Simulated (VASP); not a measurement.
These are PBE GGA, VASP's PBE PAW potentials (set 64) (plane waves; VASP) values and carry that method's errors.

Input for VASP

KPOINTS:
```
Automatic
0
gamma
 5 5 1
0 0 0
```

### INCAR
```
ALGO = Normal
DIPOL = 0.5 0.5 0.5
EDIFF = 1E-6
ENCUT = 400
GGA = PE
IDIPOL = 3
ISMEAR = 1
LASPH = .TRUE.
LCHARG = .FALSE.
LDIPOL = .TRUE.
LMAXMIX = 4
LORBIT = 11
LREAL = .FALSE.
LVHAR = .TRUE.
LWAVE = .FALSE.
NELM = 100
NELMIN = 4
PREC = Normal
SIGMA = 0.1
SYSTEM = Cs(100) slab
```

File POSCAR:
```
Cs(100) slab
1.0
  6.1495753568   0.0000000000   0.0000000000
  0.0000000000   6.1495753568   0.0000000000
  0.0000000000   0.0000000000  33.5706326855
Cs
6
Direct
  0.5000000000   0.0000000000   0.2705209951
  0.0000000000   0.5000000000   0.3628121650
  0.5000000000   0.0000000000   0.4542578359
  1.0000000000   0.5000000000   0.5457421641
  0.5000000000   0.0000000000   0.6371878350
  1.0000000000   0.5000000000   0.7294790049
```

POTCAR, in this order: Cs_sv (PBE.64 set). Program: vasp_std. Read from the step before: WAVECAR.

What VASP printed:

OSZICAR:
```
       N       E                     dE             d eps       ncg     rms          rms(c)
DAV:   1    -0.473950667351E+01   -0.47395E+01   -0.21219E-04   456   0.351E-02    0.852E-03
DAV:   2    -0.473949492065E+01    0.11753E-04   -0.30210E-04   480   0.261E-02    0.516E-03
DAV:   3    -0.473948777373E+01    0.71469E-05   -0.57328E-05   432   0.125E-02    0.234E-03
DAV:   4    -0.473948690707E+01    0.86665E-06   -0.48827E-06   400   0.706E-03
   1 F= -.47394869E+01 E0= -.47372500E+01  d E =-.671064E-02
```

File OUTCAR:
```
------------------------ aborting loop because EDIFF is reached ----------------------------------------
  FORCE on cell =-STRESS in cart. coord.  units (eV):
  Direction    XX          YY          ZZ          XY          YZ          ZX
  --------------------------------------------------------------------------------------
  Total       -0.5548453     -0.5548453      0.3148526      0.0000000      0.0000000     -0.0000000
  in kB       -0.7002170     -0.7002170      0.3973452      0.0000000      0.0000000     -0.0000000
  external PRESSURE =      -0.3343629 kB  Pullay stress =       0.0000000 kB
  volume of cell :     1269.55
      direct lattice vectors                 reciprocal lattice vectors
     6.149575357  0.000000000  0.000000000     0.162612854  0.000000000  0.000000000
     0.000000000  6.149575357  0.000000000     0.000000000  0.162612854  0.000000000
     0.000000000  0.000000000 33.570632686     0.000000000  0.000000000  0.029787940
 POSITION                                       TOTAL-FORCE (eV/Angst)
 -----------------------------------------------------------------------------------
      3.07479      0.00000      9.08156         0.000000     -0.000000     -0.031333
      0.00000      3.07479     12.17983        -0.000000      0.000000      0.010070
      3.07479      0.00000     15.24972        -0.000000     -0.000000      0.003531
      0.00000      3.07479     18.32091         0.000000     -0.000000     -0.003531
      3.07479      0.00000     21.39080         0.000000     -0.000000     -0.010070
      0.00000      3.07479     24.48907         0.000000      0.000000      0.031333
 -----------------------------------------------------------------------------------
    total drift:                                0.000000      0.000000     -0.000000
  FREE ENERGIE OF THE ION-ELECTRON SYSTEM (eV)
  ---------------------------------------------------
  free  energy   TOTEN  =        -4.7394869071 eV

  energy  without entropy=       -4.7327762668  energy(sigma->0) =       -4.73725003

 total charge

# of ion       s       p       d       tot
------------------------------------------
    1        1.863   4.682   0.005   6.550
    2        1.862   4.684   0.009   6.555
    3        1.863   4.681   0.009   6.554
    4        1.863   4.681   0.009   6.554
    5        1.862   4.684   0.009   6.555
    6        1.863   4.682   0.005   6.550
--------------------------------------------------
tot         11.176  28.094   0.047  39.317
```
(Selected blocks of OUTCAR.)

The cell is a thin slab with vacuum, built from Cs (bcc): (100) face.
